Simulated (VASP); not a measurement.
VASP ran on this input.

**POSCAR**
```
Si
1
    0.0000000000     2.7155000000     2.7155000000
    2.7155000000     0.0000000000     2.7155000000
    2.7155000000     2.7155000000     0.0000000000
Si
2
Direct
  0.0000000000   0.0000000000   0.0000000000
  0.2500000000   0.2500000000   0.2500000000
```

### KPOINTS
```
Automatic mesh
0
Monkhorst-Pack
6 5 3
0 0 0
```

INCAR:
```
SYSTEM = Si
PREC = Accurate
ENCUT = 400
EDIFF = 1E-6
NELM = 100
ALGO = Normal
LREAL = .FALSE.
LASPH = .TRUE.
ISMEAR = 0
SIGMA = 0.05
GGA = PE
LWAVE = .FALSE.
LCHARG = .FALSE.
ISIF = 2
```

POTCAR, in this order: Si (PBE.64 set). Program: vasp_std.

The run wrote:

**standard output**
```
 POSCAR found type information on POSCAR Si
 POSCAR found :  1 types and       2 ions
 Reading from existing POTCAR
 Reading from existing POTCAR
 LDA part: xc-table for (Slater+PW92), standard interpolation

 -----------------------------------------------------------------------------
|                                                                             |
|           W    W    AA    RRRRR   N    N  II  N    N   GGGG   !!!           |
|           W    W   A  A   R    R  NN   N  II  NN   N  G    G  !!!           |
|           W    W  A    A  R    R  N N  N  II  N N  N  G       !!!           |
|           W WW W  AAAAAA  RRRRR   N  N N  II  N  N N  G  GGG   !            |
|           WW  WW  A    A  R   R   N   NN  II  N   NN  G    G                |
|           W    W  A    A  R    R  N    N  II  N    N   GGGG   !!!           |
|                                                                             |
|     Your reciprocal lattice and k-lattice belong to different lattice       |
|     classes:                                                                |
|                                                                             |
|        The reciprocal lattice is body-centered cubic,                       |
|        whereas your k-lattice is triclinic.                                 |
|                                                                             |
|     Results are often still useful ...                                      |
|                                                                             |
 -----------------------------------------------------------------------------

 POSCAR, INCAR and KPOINTS ok, starting setup
 WAVECAR not read
 entering main loop
       N       E                     dE             d eps       ncg     rms          rms(c)
DAV:   1     0.414644520882E+01    0.41464E+01   -0.29253E+03   736   0.629E+02
DAV:   2    -0.107533204675E+02   -0.14900E+02   -0.14057E+02  1128   0.735E+01
DAV:   3    -0.109302349087E+02   -0.17691E+00   -0.17691E+00   920   0.101E+01
DAV:   4    -0.109309492956E+02   -0.71439E-03   -0.71439E-03  1184   0.706E-01
DAV:   5    -0.109309510107E+02   -0.17150E-05   -0.17150E-05   912   0.209E-02    0.491E+00
DAV:   6    -0.107999427397E+02    0.13101E+00   -0.86332E-02   832   0.154E+00    0.301E+00
DAV:   7    -0.107405629285E+02    0.59380E-01   -0.16367E-01   928   0.225E+00    0.198E-01
DAV:   8    -0.107417816470E+02   -0.12187E-02   -0.41689E-03   784   0.487E-01    0.725E-02
DAV:   9    -0.107419975736E+02   -0.21593E-03   -0.21209E-04  1088   0.114E-01    0.588E-02
DAV:  10    -0.107420262630E+02   -0.28689E-04   -0.36440E-05   832   0.452E-02    0.119E-02
DAV:  11    -0.107420257481E+02    0.51492E-06   -0.53332E-07  1040   0.519E-03
   1 F= -.10742026E+02 E0= -.10742026E+02  d E =-.555706E-13
```

File OUTCAR:
```
------------------------ aborting loop because EDIFF is reached ----------------------------------------
  FORCE on cell =-STRESS in cart. coord.  units (eV):
  Direction    XX          YY          ZZ          XY          YZ          ZX
  --------------------------------------------------------------------------------------
  Total        0.5654088      0.5654088      0.5654088     -0.0000000     -0.0000000     -0.0000000
  in kB       22.6200568     22.6200568     22.6200568     -0.0000000     -0.0000000     -0.0000000
  external PRESSURE =      22.6200568 kB  Pullay stress =       0.0000000 kB
  volume of cell :       40.05
      direct lattice vectors                 reciprocal lattice vectors
     0.000000000  2.715500000  2.715500000    -0.184128153  0.184128153  0.184128153
     2.715500000  0.000000000  2.715500000     0.184128153 -0.184128153  0.184128153
     2.715500000  2.715500000  0.000000000     0.184128153  0.184128153 -0.184128153
 POSITION                                       TOTAL-FORCE (eV/Angst)
 -----------------------------------------------------------------------------------
      0.00000      0.00000      0.00000        -0.000000     -0.000000     -0.000000
      1.35775      1.35775      1.35775         0.000000      0.000000      0.000000
 -----------------------------------------------------------------------------------
    total drift:                                0.000000      0.000000     -0.000000
  FREE ENERGIE OF THE ION-ELECTRON SYSTEM (eV)
  ---------------------------------------------------
  free  energy   TOTEN  =       -10.7420257481 eV

  energy  without entropy=      -10.7420257481  energy(sigma->0) =      -10.74202575
```
(Selected blocks of OUTCAR.)

### Question
From input and log, find the fault in this run and mend it.

### Answer
The cause: the mesh has unequal divisions along equivalent axes and breaks the lattice's symmetry. The run ends without an error. Against the sound run, the energy per atom (σ→0) rises by 0.039 eV/atom; the pressure rises by 0.27 GPa; the band gap, read only at each mesh's own k-points, comes out 0.02 eV larger, since the two meshes sample different points near the band edges. To mend it, correct KPOINTS.
### KPOINTS
```
Automatic mesh
0
Gamma
6 6 6
0 0 0
```
The mended run (PBE GGA, plane waves, VASP's PBE PAW potentials (set 64)) converges, and its OSZICAR ends with
```
   1 F= -.10820774E+02 E0= -.10820774E+02  d E =-.320666E-11
```

The compound is Si in the diamond structure. The cell was not relaxed at this level.
